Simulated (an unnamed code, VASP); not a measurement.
**Rh (Rh wire along [110], 17 atoms a period): VASP beside the unnamed code**

Aim: how closely do two programs agree when they are given the same cell, functional and k mesh? Of the first pair: The structure shown is the start of the unnamed-code relaxation below; VASP solves that cell, so the two are compared at the walk's first step.

Calculated with the unnamed code; plane waves, with VASP 6.6.1 beside it; PBE.

## Step 1: The structure

The cell holds 17 atoms: 17 Rh. Cell: a = 14.460 Å, b = 14.925 Å, c = 2.708 Å, α = 90.0°, β = 90.0°, γ = 90.0°. Vacuum lies along a and b. The structure's axis is c.

## Step 2: unnamed code: relaxation, PBE

The unnamed code runs on its PAW soft_1 files.

The two programs are compared at the cell with which this relaxation starts, whose forces are those of its first step.

Contents of input.yaml:

```yaml
crystal:
  lattice:
    - [14.46, 0.0, 0.0]
    - [0.0, 14.925, 0.0]
    - [0.0, 0.0, 2.7082189719]
  atoms:
    - { symbol: Rh, position: [0.235131397, 0.318533299, 0.0] }
    - { symbol: Rh, position: [0.235131397, 0.499988506, 0.0] }
    - { symbol: Rh, position: [0.5, 0.318533299, 0.0] }
    - { symbol: Rh, position: [0.5, 0.499988506, 0.0] }
    - { symbol: Rh, position: [0.764868603, 0.318533299, 0.0] }
    - { symbol: Rh, position: [0.764868603, 0.499988506, 0.0] }
    - { symbol: Rh, position: [0.367565698, 0.227805695, 0.5] }
    - { symbol: Rh, position: [0.367565698, 0.409260903, 0.5] }
    - { symbol: Rh, position: [0.367565698, 0.59071611, 0.5] }
    - { symbol: Rh, position: [0.367565698, 0.772171318, 0.5] }
    - { symbol: Rh, position: [0.632434302, 0.227805695, 0.5] }
    - { symbol: Rh, position: [0.632434302, 0.409260903, 0.5] }
    - { symbol: Rh, position: [0.632434302, 0.59071611, 0.5] }
    - { symbol: Rh, position: [0.632434302, 0.772171318, 0.5] }
    - { symbol: Rh, position: [0.235131397, 0.681443714, 0.0] }
    - { symbol: Rh, position: [0.5, 0.681443714, 0.0] }
    - { symbol: Rh, position: [0.764868603, 0.681443714, 0.0] }
kpoints:
  mp_grid: { grid: [1, 1, 30] }
scf:
  occupations: { method: fermi_dirac, width: 0.05 }
hamiltonian:
  xc: pbe
  pseudopotentials: { kind: paw, paw: { folder: soft_1 } }
relax:
  cell: { fix: [a, b, alpha, beta, gamma] }
  max_steps: 45
  f_tol: 0.03
```

On the command line:

```
dft run input.yaml --threads 4 --pin off --max-ram 16384MiB --backend cpu --events-out ev --progress --plain --runs-dir out
```

Numbers of over 12 decimals in the logs are rounded to 6 here.

The log of the run:

```text
Engine: dft, aarch64-unknown-linux-gnu
Pseudopotentials: kind: paw
Pseudopotential: Rh, paw, valence charge 17, recommended cutoff 420 eV (normal), soft_1/Rh.paw
Functional definition: PBE
  parameter kappa = 0.804
  parameter beta = 0.066725
  exchange = pbe_x(kappa = kappa, mu = beta*pi^2/3)
  correlation = pbe_c(beta = beta)
Crystal: 17 atoms, lattice volume = 584.476 Å³
Basis set: ecut = 420 eV, 11473 PW (Γ), exchange–correlation on 200×200×40 points (8 copies of the dense FFT grid, shifted against one another)
Bands: 174, of which v1, the nominal top of the filled ones, is band 145 counted from 1 (144 counted from 0)
Symmetry: 8 space group operations
Space group: Pmmm (ITA 47), of the structure as read, at distance tolerance 8.4e-5 Å
k-points: 16 of 30
Non-local potential: Rh, projectors of the file, l = 0: 3, l = 1: 2, l = 2: 2, l = 3: 1
PAW form: soft (Blöchl's): semilocal exchange-correlation on the pseudo side does not see the compensation charge
PAW one-centre angular grid: Rh, 590 points (default); XC on 64 Gauss nodes
Initial density: superposition of atomic densities (neutral atoms: chi_scale 0, normalization atom)
Initial wavefunctions: pseudopotential atomic-orbital guess
Functional: x = pbe(κ = 0.804, μ = 0.219515), c = pbe(β = 0.066725)
SCF iter   1: F=—  HF=-108842.537863 eV  |F-HF|=—  |Δ(HF+E_count)|=         —  Δρ=5.85e-2  dr2=2.98e1  ethr=3.10e-3  ⟨swp⟩=6.8  Hψ=10244  notcnv=0  defer=58
preconditioner: auto → LDOS  [metal: Δε(μ)=0.004 eV  Ē_g=4.918 eV  σ=0.050 eV  W_gap=0.02  n_scr=118 (ndim 8)  ℏωp=19.0 eV  f_vac=0.474  D(μ)=33.54/eV (n_scr^D=354)  β→1.0]
SCF iter   2: F=—  HF=-108847.633005 eV  |F-HF|=—  |Δ(HF+E_count)|=    5.10e0  Δρ=7.59e-2  dr2=4.37e1  ethr=3.10e-3  ⟨swp⟩=3.8  Hψ=7460  notcnv=0  defer=133
SCF iter   3: F=—  HF=-108835.645859 eV  |F-HF|=—  |Δ(HF+E_count)|=    1.20e1  Δρ=1.68e-2  dr2=1.67e0  ethr=3.10e-3  ⟨swp⟩=2.4  Hψ=6029  notcnv=0  defer=149
SCF iter   4: F=—  HF=-108835.198107 eV  |F-HF|=—  |Δ(HF+E_count)|=   4.48e-1  Δρ=3.02e-3  dr2=1.49e-1  ethr=5.78e-4  ⟨swp⟩=2.4  Hψ=5247  notcnv=0  defer=144
SCF iter   5: F=—  HF=-108835.180861 eV  |F-HF|=—  |Δ(HF+E_count)|=   1.72e-2  Δρ=1.30e-3  dr2=1.81e-2  ethr=5.16e-5  ⟨swp⟩=2.8  Hψ=4569  notcnv=0  defer=140
SCF iter   6: F=—  HF=-108835.180453 eV  |F-HF|=—  |Δ(HF+E_count)|=   4.08e-4  Δρ=4.76e-4  dr2=4.44e-3  ethr=6.25e-6  ⟨swp⟩=2.6  Hψ=4125  notcnv=0  defer=140
SCF iter   7: F=—  HF=-108835.180128 eV  |F-HF|=—  |Δ(HF+E_count)|=   3.25e-4  Δρ=2.34e-4  dr2=4.76e-4  ethr=1.54e-6  ⟨swp⟩=2.2  Hψ=3882  notcnv=0  defer=140
SCF iter   8: F=—  HF=-108835.180076 eV  |F-HF|=—  |Δ(HF+E_count)|=   5.18e-5  Δρ=6.93e-5  dr2=4.97e-5  ethr=1.65e-7  ⟨swp⟩=2.0  Hψ=3898  notcnv=0  defer=140
SCF iter   9: F=—  HF=-108835.177960 eV  |F-HF|=—  |Δ(HF+E_count)|=   2.12e-3  Δρ=3.05e-5  dr2=9.43e-6  ethr=1.72e-8  ⟨swp⟩=2.8  Hψ=5954  notcnv=0  defer=140
SCF iter  10: F=—  HF=-108835.177959 eV  |F-HF|=—  |Δ(HF+E_count)|=   5.29e-7  Δρ=7.65e-6  dr2=6.47e-7  ethr=3.26e-9  ⟨swp⟩=2.0  Hψ=3884  notcnv=0  defer=140
SCF iter  11: F=—  HF=-108835.177959 eV  |F-HF|=—  |Δ(HF+E_count)|=   1.22e-7  Δρ=3.35e-6  dr2=1.24e-7  ethr=3.46e-11  ⟨swp⟩=5.0  Hψ=10011  notcnv=0
SCF iter  12: F=-108835.177959 eV  HF=-108835.177959 eV  |F-HF|=1.43e-8  |Δ(HF+E_count)|=   2.46e-8  Δρ=1.67e-6  dr2=2.88e-8  ethr=3.46e-11  ⟨swp⟩=4.0  Hψ=8321  notcnv=0
SCF 1 converged in 12 iterations: F = -108835.177959 eV  dr2 = 2.88e-8
  greatest PAW one-centre occupation: 1.000 electrons in one spin orbital (limit 2), on the Rh atom at site 12 (counted from 0), in its partial waves of l = 0
relax step   1: F+E_penalty+E_count = -108835.17795920 eV  Δ(F+E_penalty+E_count) = +0.000e0 eV  max|allowed force component| = 1.082e0 eV/Å  Δτ_max = 0.0000 Å  P = -4.865 GPa  Ω = 584.476 Å³  fix = [a, b, alpha, beta, gamma]  reactions: a -3.837, b -4.809 GPa  (12 SCF iters, dr2 threshold 1.00e-7 eV, accepted)
[...]
relax step   3: F+E_penalty+E_count = -108835.83870580 eV  Δ(F+E_penalty+E_count) = -3.862e-1 eV  max|allowed force component| = 1.579e-1 eV/Å  Δτ_max = 0.0868 Å  P = -0.619 GPa  Ω = 571.249 Å³  energy of the carried Pulay correction = +3.315e-3 eV  fix = [a, b, alpha, beta, gamma]  reactions: a -0.461, b -0.676 GPa  (9 SCF iters, dr2 threshold 1.70e-6 eV, accepted)
[...]
relax step   4: F+E_penalty+E_count = -108835.84944705 eV  Δ(F+E_penalty+E_count) = -1.074e-2 eV  max|allowed force component| = 1.177e-2 eV/Å  Δτ_max = 0.0210 Å  P = -0.038 GPa  Ω = 569.537 Å³  energy of the carried Pulay correction = +3.750e-3 eV  fix = [a, b, alpha, beta, gamma]  reactions: a -0.054, b -0.071 GPa  (6 SCF iters, dr2 threshold 1.56e-6 eV, accepted)
[...]
relax step   5: F+E_penalty+E_count = -108835.84492252 eV  Δ(F+E_penalty+E_count) = +4.525e-3 eV  max|allowed force component| = 1.219e-2 eV/Å  Δτ_max = 0.0000 Å  P = -0.028 GPa  Ω = 569.537 Å³  fix = [a, b, alpha, beta, gamma]  reactions: a -0.047, b -0.063 GPa  stress off target by 2.43e-2 GPa on what of the cell is left free  SCF on the basis re-selected at this cell (its energy is not comparable with the rows above)  (7 SCF iters)
basis re-selected at this cell: Δ(F+E_penalty+E_count) = +4.525e-3 eV, ΔP = +0.009 GPa vs the last step (what re-selecting the basis moved, of the pressure what is left beyond the Pulay correction that the steps carried, after the strain that the cell walked since its last selection, with what the two solves' SCF thresholds leave and, on support functions, any second-order correction that the steps lacked; it is no measure of the basis error at this ecutwfc). The dense FFT grid was sized anew with the basis: this SCF ran on 100×100×18 points, the steps before it on 100×100×20, so part of this shift can come from that change (see relax.cell in the input reference). [rest of the remark cut]
SCF converged after 7 iterations
Free energy (F): -108835.844923 eV
Harris-Foulkes:  -108835.844923 eV  (|F-HF|=5.82e-11)
Internal energy: -108835.589205 eV  (E = F + TS)
E sigma→0 (E₀):  -108835.717064 eV
Entropy (-TS):   -0.255718 eV (-15.042 meV/atom)
Fermi energy:    6.375796 eV
--- Per-component energies (eV) ---
  E_band       = -5965.934124
  E_kinetic    = 9121.129604
  E_local      = -182610.819096  (includes V_loc(G=0)·N_el)
  E_nonlocal   = 5093.703727
  E_hartree    = 85816.062306
  E_xc         = -3411.470688
  E_vxc        = -4278.196076  (∫ρ·V_xc dr)
  E_paw        = -61264.916157  (= ΣΔE_a)
  E_vpaw       = -4923.876330  (= ΣTr[D̂ρ^β])
  E_aug_tail   = 0.000415  (compensation charges beyond the density's cutoff)
  E_ewald      = 38420.720685
  E_smearing   = -0.255718  (= −TS)
  E_closure    = 0.000000  (closes the sum)
  Σ components = -108835.844923   (vs F -108835.844923, Δ=0.00e0)
--- Forces (eV/Å), atoms counted from 1 ---
  atom   1  Rh     0.00692969     0.00929501    -0.00000000
  atom   2  Rh    -0.01218729     0.00000000     0.00000000
  atom   3  Rh    -0.00000000    -0.01146463     0.00000000
  atom   4  Rh     0.00000000     0.00000000     0.00000000
  atom   5  Rh    -0.00692969     0.00929501     0.00000000
  atom   6  Rh     0.01218729     0.00000000    -0.00000000
  atom   7  Rh    -0.00216821    -0.01205026     0.00000000
  atom   8  Rh    -0.00307654     0.00759000     0.00000000
  atom   9  Rh    -0.00307654    -0.00759000     0.00000000
  atom  10  Rh    -0.00216821     0.01205026     0.00000000
  atom  11  Rh     0.00216821    -0.01205026    -0.00000000
  atom  12  Rh     0.00307654     0.00759000    -0.00000000
  atom  13  Rh     0.00307654    -0.00759000    -0.00000000
  atom  14  Rh     0.00216821     0.01205026    -0.00000000
  atom  15  Rh     0.00692969    -0.00929501    -0.00000000
  atom  16  Rh     0.00000000     0.01146463    -0.00000000
  atom  17  Rh    -0.00692969    -0.00929501     0.00000000
  max |Σ_I F_I| component: 1.73e-18 eV/Å
--- Stress (GPa, compression-positive) ---
       -0.046986      -0.000000       0.000000
       -0.000000      -0.062748      -0.000000
        0.000000      -0.000000       0.024314
  P = ⅓ Tr σ = -0.0285 GPa (-0.285 kbar)
--- Relaxed structure (4 steps of the walk, 4 accepted, 1 SCFs on fresh bases) ---
  F+E_penalty+E_count = -108835.84492252 eV   max|allowed force component| = 1.219e-2 eV/Å   (the final SCF, on the basis selected at the relaxed cell)
  cell:  # Å, volume = 569.5373 Å³
    - [14.46, 0, 0]
    - [0, 14.925, 0]
    - [0, 0, 2.639001]
  atoms:
    - { symbol: Rh, position: [0.236817, 0.323236, 0] }
    - { symbol: Rh, position: [0.237031, 0.499989, 0] }
    - { symbol: Rh, position: [0.500000, 0.317624, 0] }
    - { symbol: Rh, position: [0.500000, 0.499989, 0.0] }
    - { symbol: Rh, position: [0.763183, 0.323236, 0] }
    - { symbol: Rh, position: [0.762969, 0.499989, 0] }
    - { symbol: Rh, position: [0.365757, 0.236215, 0.5] }
    - { symbol: Rh, position: [0.367907, 0.410540, 0.5] }
    - { symbol: Rh, position: [0.367907, 0.589437, 0.5] }
    - { symbol: Rh, position: [0.365757, 0.763762, 0.5] }
    - { symbol: Rh, position: [0.634243, 0.236215, 0.5] }
    - { symbol: Rh, position: [0.632093, 0.410540, 0.5] }
    - { symbol: Rh, position: [0.632093, 0.589437, 0.5] }
    - { symbol: Rh, position: [0.634243, 0.763762, 0.5] }
    - { symbol: Rh, position: [0.236817, 0.676741, 0] }
    - { symbol: Rh, position: [0.500000, 0.682353, 0.0] }
    - { symbol: Rh, position: [0.763183, 0.676741, 0.0] }
```

Run time: 3.8 min. Hardware: 4 threads of Arm Neoverse V1, shared host; peak memory 2.6 GiB.

The column dr2 measures how far the density is from self-consistency, as an energy; F and HF (Harris–Foulkes) agree once it is small.

[end of part 1 of 2]

[Lines on the potential files, build, host, timing and source positions are cut from VASP's logs without a mark.]

[Logs are printed without paths, hosts, clocks, repeated set-up lines and the standing remarks that a program may print on its own settings, such as how far it seeks lower states.]

[Hosts, paths, dates, database ids (printed as entryN), source tags and the programs' standing remarks are cut or masked in the printed files.]

[VASP runs that did not converge can be left out without a line of their own.]
